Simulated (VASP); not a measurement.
# Zn8Cu3Ni4 (P1) in VASP: relaxation of cell and atoms with PBE

Aim: the relaxation of cell and atoms of Zn8Cu3Ni4 with PBE.

All numbers are computed with VASP 6.6.1; they aren't measurements. Logs are shortened: lines on timing, memory, paths and dates and some standing lists are left out, and cuts for length are marked.

## 1. The cell of the first run

The typed cell holds 15 atoms: a = 5.364 Å, b = 5.364 Å, c = 6.993 Å, α = 90.00°, β = 90.00°, γ = 90.00°.

## 2. Relaxation of cell and atoms, PBE

File INCAR:

```
PREC = Accurate
ENCUT = 600
EDIFF = 1E-6
ISMEAR = 0
SIGMA = 0.1
LREAL = Auto
LASPH = T
NELM = 100
ALGO = Normal
ISIF = 3
LWAVE = F
LCHARG = F
GGA = PE
IBRION = 2
NSW = 70
EDIFFG = -0.04
ISYM = 0
LUSENCCL = F
```

File KPOINTS:

```
Automatic mesh
0
Gamma
  3 3 2
  0 0 0.5
```

File POSCAR:

```
Zn8Cu3Ni4
1.0
    5.3638954770      0.0000000000      0.0000000000
    0.0000000000     -5.3638954770      0.0000000000
    0.0000000000      0.0000000000     -6.9934792329
Zn Cu Ni
8 3 4
Direct
    0.2487807150      0.2580663009      0.7406653131
    0.2490313235      0.7481742266      0.7364943149
    0.7524776562      0.2472785721      0.7374212168
    0.7510108027      0.7550243286      0.7406711384
    0.2549447224      0.2492126291      0.2554533241
    0.2481394915      0.7515310960      0.2571800004
    0.7514013962      0.2484972724      0.2587807978
    0.7449161706      0.7493241703      0.2578539444
    0.0074076056      0.9997308404      0.9979349894
    0.9963193408      0.4925793087      0.9960915169
    0.4985472826      0.0058365580      0.0012634773
    0.4985481810      0.5050337433      0.5005932671
    0.4999969455      0.9989054920      0.5039055742
    0.9961878422      0.4974325227      0.5017875349
    0.9987799323      0.9977619657      0.4977787594
```

Potentials or basis: VASP PAW PBE potentials, release 64 (Zn, Cu, Ni).

The run is started by

```console
> cat potpaw_PBE.64/Zn/POTCAR potpaw_PBE.64/Cu/POTCAR potpaw_PBE.64/Ni/POTCAR > POTCAR
> mpirun -np 1 vasp_std > vasp.out
```

OUTCAR:

```text
PREC = Accurate
   ENCUT = 600
   EDIFF = 1E-6
   ISMEAR = 0
   LREAL = Auto
   LASPH = T
   NELM = 100
   ISIF = 3
   GGA = PE
   IBRION = 2
   NSW = 70
   EDIFFG = -0.04
   ISYM = 0

 ion  position               nearest neighbor table
   1  0.249  0.258  0.741-  14 2.51  12 2.52  13 2.55  10 2.57  15 2.58   9 2.61   2 2.63  11 2.64
                             3 2.66   3 2.70   2 2.74
   2  0.249  0.748  0.736-  12 2.49  13 2.50  14 2.52  15 2.53   9 2.62   1 2.63  10 2.65  11 2.67
                             4 2.67   4 2.69   1 2.74
   3  0.752  0.247  0.737-  14 2.49  13 2.51  15 2.52  12 2.55  10 2.59  11 2.63   9 2.64   4 2.64
                             1 2.66   1 2.70   4 2.72
   4  0.751  0.755  0.741-  13 2.50  15 2.52  14 2.54  12 2.54   9 2.62  10 2.63  11 2.64   3 2.64
                             2 2.67   2 2.69   3 2.72
   5  0.255  0.249  0.255-  12 2.56  13 2.56  11 2.56  15 2.56  14 2.58   9 2.61  10 2.63   7 2.66
                             6 2.67   6 2.69   7 2.70
   6  0.248  0.752  0.257-  15 2.52  12 2.54  13 2.56  14 2.57   9 2.59  11 2.62  10 2.66   8 2.66
                             5 2.67   5 2.69   8 2.70
   7  0.751  0.248  0.259-  15 2.52  14 2.53  13 2.56  12 2.57  11 2.60  10 2.61   9 2.64   5 2.66
                             8 2.68   8 2.69   5 2.70
   8  0.745  0.749  0.258-  12 2.52  15 2.54  13 2.55  14 2.56  11 2.62  10 2.66   9 2.66   6 2.66
                             7 2.68   7 2.69   6 2.70
   9  0.007  1.000  0.998-   6 2.59   5 2.61   1 2.61   2 2.62   4 2.62  11 2.63   3 2.64  10 2.64
                             7 2.64   8 2.66  10 2.72  11 2.73
  10  0.996  0.493  0.996-   1 2.57   3 2.59   7 2.61   4 2.63   5 2.63   9 2.64   2 2.65   8 2.66
                             6 2.66   9 2.72
  11  0.499  0.006  0.001-   5 2.56   7 2.60   8 2.62   6 2.62   3 2.63   9 2.63   1 2.64   4 2.64
                             2 2.67   9 2.73
  12  0.499  0.505  0.501-   2 2.49   8 2.52   1 2.52   6 2.54   4 2.54   3 2.55   5 2.56   7 2.57
                            13 2.65  14 2.67  14 2.69  13 2.71
  13  0.500  0.999  0.504-   4 2.50   2 2.50   3 2.51   8 2.55   1 2.55   5 2.56   7 2.56   6 2.56
                            12 2.65  15 2.68  15 2.69  12 2.71
  14  0.996  0.497  0.502-   3 2.49   1 2.51   2 2.52   7 2.53   4 2.54   8 2.56   6 2.57   5 2.58
                            12 2.67  15 2.68  15 2.68  12 2.69
  15  0.999  0.998  0.498-   3 2.52   4 2.52   7 2.52   6 2.52   2 2.53   8 2.54   5 2.56   1 2.58
                            13 2.68  14 2.68  14 2.68  13 2.69

IMPORTANT INFORMATION: All symmetrisations will be switched off!
NOSYMM: (Re-)initialisation of all symmetry stuff for point group C_1.

----------------------------------------------------------------------------------------

                                     Primitive cell

  volume of cell :     201.2120

  direct lattice vectors                    reciprocal lattice vectors
     5.363895477  0.000000000  0.000000000     0.186431672  0.000000000  0.000000000
     0.000000000 -5.363895477  0.000000000     0.000000000 -0.186431672  0.000000000
     0.000000000  0.000000000 -6.993479233     0.000000000  0.000000000 -0.142990344

  length of vectors
[... 115 lines left out ...]
  Thomas-Fermi vector in A             =   2.650107
   LORBIT       =      0    0 simple, 1 ext, 2 COOP (PROOUT), +10 PAW based schemes
   GGA     = PE    functional components
   LHFCALC =     F    Hartree Fock is set to
   AEXX    =    0.0000 exact exchange contribution
   IVDW    =     0    specifies the selected vdW correction
   LEPSILON=     F    determine dielectric tensor
   LRPA    =     F    only Hartree local field effects (RPA)
 conjugate gradient relaxation of ions
 non-spin polarized calculation
 Gauss-broadening in eV      SIGMA  =   0.10
  energy-cutoff  :      600.00
  volume of cell :      201.21
 maximum number of plane-waves:      6717
 NGX is ok and might be reduce to    48
   NGX = 21   NGY = 21   NGZ = 27

--------------------------------------- Ionic step        1  -------------------------------------------

 number of electron     169.0000015 magnetization

 Free energy of the ion-electron system (eV)
  ---------------------------------------------------
  ext. energy  EPLUGINS =         0.00000000
  ---------------------------------------------------
  free energy    TOTEN  =       -43.98317739 eV

  energy without entropy =      -43.93687488  energy(sigma->0) =      -43.96002613

------------------------ aborting loop because EDIFF is reached ----------------------------------------

  FORCE on cell =-STRESS in cart. coord.  units (eV):
  Direction    XX          YY          ZZ          XY          YZ          ZX
  --------------------------------------------------------------------------------------
  -------------------------------------------------------------------------------------
  Total       -0.0995889     -0.0595319     -3.2700953      0.1238248     -0.0823787      0.0771777
  in kB       -0.7929902     -0.4740305    -26.0385677      0.9859715     -0.6559514      0.6145379
  external PRESSURE =      -9.1018628 kB  Pullay stress =       0.0000000 kB
[... 379 lines left out ...]
--------------------------------------- Ionic step        9  -------------------------------------------

 number of electron     169.0000049 magnetization

 Free energy of the ion-electron system (eV)
  ---------------------------------------------------
  ext. energy  EPLUGINS =         0.00000000
  ---------------------------------------------------
  free energy    TOTEN  =       -44.14076404 eV

  energy without entropy =      -44.12069846  energy(sigma->0) =      -44.13073125

 E-fermi :   5.1072     XC(G=0): -12.1619

 val. band max:        5.0574371643   @ k =   0.0000   0.0000   0.2500
 cond. band min:       5.2124380767   @ k =   0.0000   0.0000   0.2500
 fundamental gap:      0.1550009124
 Fermi energy:         5.1071694037

 k-point     1 :       0.0000    0.0000    0.2500
  band No.  band energies     occupation
      1      -4.5855      2.00000
      2      -3.2576      2.00000
      3      -2.7886      2.00000
      4      -2.6747      2.00000
      5      -2.6305      2.00000
      6      -2.6144      2.00000
[... 880 lines left out ...]
     95       9.9698      0.00000
     96      10.0672      0.00000
 [bands above 96 left out]

------------------------ aborting loop because EDIFF is reached ----------------------------------------

  FORCE on cell =-STRESS in cart. coord.  units (eV):
  Direction    XX          YY          ZZ          XY          YZ          ZX
  --------------------------------------------------------------------------------------
  -------------------------------------------------------------------------------------
  Total        0.0403638      0.0360570      0.0368115     -0.0250831      0.0042161      0.0048477
  in kB        0.3267411      0.2918779      0.2979858     -0.2030456      0.0341290      0.0392418
  external PRESSURE =       0.3055349 kB  Pullay stress =       0.0000000 kB
[... 30 lines left out ...]
  FREE ENERGIE OF THE ION-ELECTRON SYSTEM (eV)
  ---------------------------------------------------
  free  energy   TOTEN  =       -44.1407640396 eV

  energy  without entropy=      -44.1206984616  energy(sigma->0) =      -44.13073125

 reached required accuracy - stopping structural energy minimisation
```

OSZICAR:

```text
N       E                     dE             d eps       ncg     rms          rms(c)
DAV:   1     0.165563782575E+04    0.16556E+04   -0.80828E+04  1826   0.296E+03
DAV:   2     0.230457007118E+03   -0.14252E+04   -0.13754E+04  1818   0.646E+02
DAV:   3    -0.370262856139E+02   -0.26748E+03   -0.25341E+03  1818   0.266E+02
[... 122 lines left out ...]
DAV:   5    -0.441408091667E+02    0.10372E-03   -0.50373E-04  1996   0.315E-01    0.643E-02
DAV:   6    -0.441407704938E+02    0.38673E-04   -0.18065E-04  2596   0.236E-01    0.344E-02
DAV:   7    -0.441407765366E+02   -0.60428E-05   -0.12322E-04  2572   0.141E-01    0.442E-02
DAV:   8    -0.441407630776E+02    0.13459E-04   -0.52129E-05  1996   0.950E-02    0.714E-03
DAV:   9    -0.441407640396E+02   -0.96200E-06   -0.90343E-06  1772   0.328E-02
   9 F= -.44140764E+02 E0= -.44130731E+02  d E =-.669604E-03
```

CONTCAR:

```text
Zn8Cu3Ni4
    1.000000000000000
     5.4241902662399939    0.0027809672634252   -0.0004713731797976
    -0.0027832928620122   -5.4245310982769919    0.0002104209987523
     0.0003873230308453    0.0005182790566441   -6.7266956150861263
  Zn              Cu              Ni
     8     3     4
Direct
     0.2533749073068778    0.2542377001771681    0.7448293220288345
[... 19 lines left out ...]
  0.00000000E+00  0.00000000E+00  0.00000000E+00
  0.00000000E+00  0.00000000E+00  0.00000000E+00
  0.00000000E+00  0.00000000E+00  0.00000000E+00
  0.00000000E+00  0.00000000E+00  0.00000000E+00
  0.00000000E+00  0.00000000E+00  0.00000000E+00
  0.00000000E+00  0.00000000E+00  0.00000000E+00
  0.00000000E+00  0.00000000E+00  0.00000000E+00
  0.00000000E+00  0.00000000E+00  0.00000000E+00
  0.00000000E+00  0.00000000E+00  0.00000000E+00
  0.00000000E+00  0.00000000E+00  0.00000000E+00
  0.00000000E+00  0.00000000E+00  0.00000000E+00
```

Run time: 17 min. Hardware: 1 × NVIDIA H100 80GB with 1 thread of AMD EPYC 7R13 (Zen 3), shared host; peak memory 1.4 GiB.

What came out:

```
Free energy                           : -44.1408 eV
Relaxed volume                        : 13.19 Å³/atom
Relaxed cell                          : a = 5.424 Å, b = 5.425 Å, c = 6.727 Å, α = 90.01°, β = 89.99°, γ = 90.06°
Space group after relaxing (to 0.1 Å) : P4/mmm (No. 123)
Energy gained by relaxing             : 10.5 meV/atom
Ionic steps                           : 9
Pressure after relaxing               : 0.0 GPa
Largest force after relaxing          : 0.024 eV/Å
Band gap on the k mesh                : zero (an odd number of electrons rules out a gap without spin polarisation)
```

Forces in eV/Å, atoms in the order of the input:
```
Zn  -0.001  0.007  0.003
Zn   0.002  0.006  0.001
Zn  -0.005  0.008  0.004
Zn   0.009 -0.015  0.002
Zn  -0.004  0.007 -0.003
Zn   0.005 -0.007  0.002
Zn  -0.008 -0.020 -0.003
Zn   0.022  0.002 -0.009
Cu  -0.015 -0.010  0.013
Cu   0.015 -0.010  0.003
Cu  -0.016  0.013  0.002
Ni  -0.010  0.012  0.006
Ni   0.000 -0.001 -0.017
Ni   0.004  0.003 -0.006
Ni   0.000  0.005  0.002
```

The path:
| step | energy change (eV) | largest force (eV/Å) | pressure (GPa) | volume (Å³) |
| --- | --- | --- | --- | --- |
| 1 | 0.0000 | 0.4073 | -0.91 | 201.21 |
| 2 | -0.0725 | 0.2813 | 0.01 | 198.99 |
| 3 | -0.1100 | 0.2057 | 1.61 | 195.90 |
| 4 | -0.1465 | 0.1704 | -0.13 | 198.39 |
| 5 | -0.1468 | 0.1688 | -0.31 | 198.64 |
| 6 | -0.1555 | 0.0652 | -0.06 | 198.15 |
| 7 | -0.1569 | 0.0440 | 0.05 | 197.90 |
| 8 | -0.1569 | 0.0444 | 0.03 | 197.87 |
| 9 | -0.1576 | 0.0236 | 0.03 | 197.92 |

Final structure:
```cif
data_structure
_symmetry_space_group_name_H-M 'P 1'
_symmetry_Int_Tables_number 1
_cell_length_a 5.4242
_cell_length_b 5.4245
_cell_length_c 6.7267
_cell_angle_alpha 90.007
_cell_angle_beta 89.992
_cell_angle_gamma 90.059
_cell_volume 197.92
loop_
_atom_site_label
_atom_site_type_symbol
_atom_site_fract_x
_atom_site_fract_y
_atom_site_fract_z
_atom_site_occupancy
Zn1 Zn 0.25338 0.25424 0.74483 1
Zn2 Zn 0.25301 0.74717 0.74592 1
Zn3 Zn 0.74672 0.25358 0.74458 1
Zn4 Zn 0.74579 0.74640 0.74604 1
Zn5 Zn 0.25363 0.25420 0.25302 1
Zn6 Zn 0.25287 0.74667 0.25194 1
Zn7 Zn 0.74699 0.25283 0.25346 1
Zn8 Zn 0.74524 0.74643 0.25154 1
Cu1 Cu 0.00064 0.00014 0.99923 1
Cu2 Cu 0.99879 0.49895 0.99908 1
Cu3 Cu 0.50050 0.00214 0.99891 1
Ni1 Ni 0.50005 0.50112 0.49904 1
Ni2 Ni 0.49956 0.99955 0.49862 1
Ni3 Ni 0.99967 0.50132 0.49878 1
Ni4 Ni 0.99966 0.99964 0.49890 1
```

Caveat: the k points lie up to 0.47 Å⁻¹ apart in the final cell, too coarse for converged energies and pressures of a metal. Spin polarisation is off, so any magnetic state and its effect on volume and gap are missing.

The gap in the log of VASP goes by the Fermi energy; the results here count the filled bands.